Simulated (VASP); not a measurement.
Level of theory: PBEsol GGA, VASP's PBE PAW potentials (set 64) (plane waves; VASP 6.6.1).

VASP ran on this input.

**POSCAR**
```
HfGe2
1
    1.8868226175    -7.3513371831     0.0000000000
    1.8868226175     7.3513371831    -0.0000000000
    0.0000000000     0.0000000000     3.7516709291
Hf Ge
2 4
Direct
  0.8957487239   0.1042512761   0.2500000000
  0.1042512761   0.8957487239   0.7500000000
  0.2501036956   0.7498963044   0.2500000000
  0.7498963044   0.2501036956   0.7500000000
  0.5614192407   0.4385807593   0.2500000000
  0.4385807593   0.5614192407   0.7500000000
```

### INCAR
```
ALGO  =  Normal   ! blocked Davidson
LASPH  =  .True.   ! aspherical one-centre terms
ISMEAR  =  0
LORBIT  =  11   ! lm-projected
LWAVE  =  .False.
SIGMA  =  0.05
LREAL  =  .False.   ! projection in real space or not
GGA  =  PS
ENCUT  =  400   ! plane-wave cut-off (eV)
ICHARG  =  11   ! fixed density
LMAXMIX  =  6   ! l cut-off of mixed one-centre charges
NELM  =  100   ! most electronic steps
LCHARG  =  .False.
SYSTEM  =  HfGe2
EDIFF  =  1E-7
PREC  =  Accurate
```

**KPOINTS**
```
k-points along high-symmetry lines
8
Line-mode
Reciprocal
  0.000000   0.000000   0.000000 ! GAMMA
 -0.500000   0.500000   0.000000 ! Y

 -0.500000   0.500000   0.000000 ! Y
 -0.266166   0.733834   0.000000 ! C_0

  0.266166   0.266166   0.000000 ! SIGMA_0
  0.000000   0.000000   0.000000 ! GAMMA

  0.000000   0.000000   0.000000 ! GAMMA
  0.000000   0.000000   0.500000 ! Z

  0.000000   0.000000   0.500000 ! Z
  0.266166   0.266166   0.500000 ! A_0

 -0.266166   0.733834   0.500000 ! E_0
 -0.500000   0.500000   0.500000 ! T

 -0.500000   0.500000   0.500000 ! T
 -0.500000   0.500000   0.000000 ! Y

  0.000000   0.000000   0.000000 ! GAMMA
  0.000000   0.500000   0.000000 ! S

  0.000000   0.500000   0.000000 ! S
  0.000000   0.500000   0.500000 ! R

  0.000000   0.500000   0.500000 ! R
  0.000000   0.000000   0.500000 ! Z

  0.000000   0.000000   0.500000 ! Z
 -0.500000   0.500000   0.500000 ! T
```

POTCAR, in this order: Hf_pv Ge_d (PBE.64 set). Program: vasp_std. Read from the step before: CHGCAR.

The run wrote:

File OSZICAR:
```
       N       E                     dE             d eps       ncg     rms          rms(c)
DAV:   1     0.728122495970E+03    0.72812E+03   -0.31809E+04  9702   0.381E+03
DAV:   2     0.882827316748E+02   -0.63984E+03   -0.62437E+03  7920   0.851E+02
DAV:   3    -0.332683412257E+02   -0.12155E+03   -0.11813E+03  8732   0.218E+02
DAV:   4    -0.414510730717E+02   -0.81827E+01   -0.79963E+01  9832   0.582E+01
DAV:   5    -0.416646717854E+02   -0.21360E+00   -0.21271E+00  9784   0.994E+00
DAV:   6    -0.416708683358E+02   -0.61966E-02   -0.61931E-02  9942   0.149E+00
DAV:   7    -0.416711289852E+02   -0.26065E-03   -0.26060E-03 10120   0.291E-01
DAV:   8    -0.416711401468E+02   -0.11162E-04   -0.11161E-04 10221   0.609E-02
DAV:   9    -0.416711407754E+02   -0.62863E-06   -0.62847E-06  9568   0.141E-02
DAV:  10    -0.416711408150E+02   -0.39592E-07   -0.39405E-07  8432   0.352E-03
   1 F= -.41671141E+02 E0= -.41668892E+02  d E =-.449730E-02
```

### OUTCAR
```
 val. band max:        7.5072504589   @ k =  -0.5000   0.5000   0.0714

 cond. band min:       7.5215723334   @ k =   0.0000   0.2857   0.0000



 k-point     1 :       0.0000    0.0000    0.0000
  band No.  band energies     occupation
      1     -23.5465      2.00000
      2     -23.4918      2.00000
      3     -23.4786      2.00000
      4     -23.4613      2.00000
      5     -23.4453      2.00000
      6     -23.4353      2.00000
      7     -17.3046      2.00000
      8     -17.2889      2.00000
      9     -17.2557      2.00000
     10     -17.1891      2.00000
     11     -17.1793      2.00000
     12     -17.1751      2.00000
     13     -17.1568      2.00000
     14     -17.1239      2.00000
     15     -17.1146      2.00000
     16     -17.1009      2.00000
     17     -17.0921      2.00000
     18     -17.0855      2.00000
     19     -17.0726      2.00000
     20     -17.0685      2.00000
     21     -17.0624      2.00000
     22     -17.0028      2.00000
     23     -16.9899      2.00000
     24     -16.9891      2.00000
     25     -16.9467      2.00000
     26     -16.9110      2.00000
     27      -5.6949      2.00000
     28      -3.6590      2.00000
     29      -1.6906      2.00000
     30       3.0779      2.00000
     31       4.5100      2.00000
     32       4.5122      2.00000
     33       4.5443      2.00000
     34       4.5737      2.00000
     35       5.1706      2.00000
     36       5.3058      2.00000
     37       5.3743      2.00000
     38       7.3086      2.00000
     39       8.9943      0.00000
     40       9.2822      0.00000
     41       9.3587      0.00000
     42       9.4706      0.00000
     43       9.6179      0.00000
     44       9.7272      0.00000
     45       9.9045      0.00000

 k-point     2 :      -0.0714    0.0714    0.0000
  band No.  band energies     occupation
      1     -23.5462      2.00000
      2     -23.4918      2.00000
      3     -23.4786      2.00000
      4     -23.4613      2.00000
...
```

The density is held fixed in this step, so its total energy and stress have no physical meaning. Unless said otherwise, spin-orbit coupling is left out, though it shifts the bands of the heavy elements here.

The structure comes from a measured HfGe2 entry (Cmcm) of the Crystallography Open Database, whose conditions weren't checked. It was relaxed first.
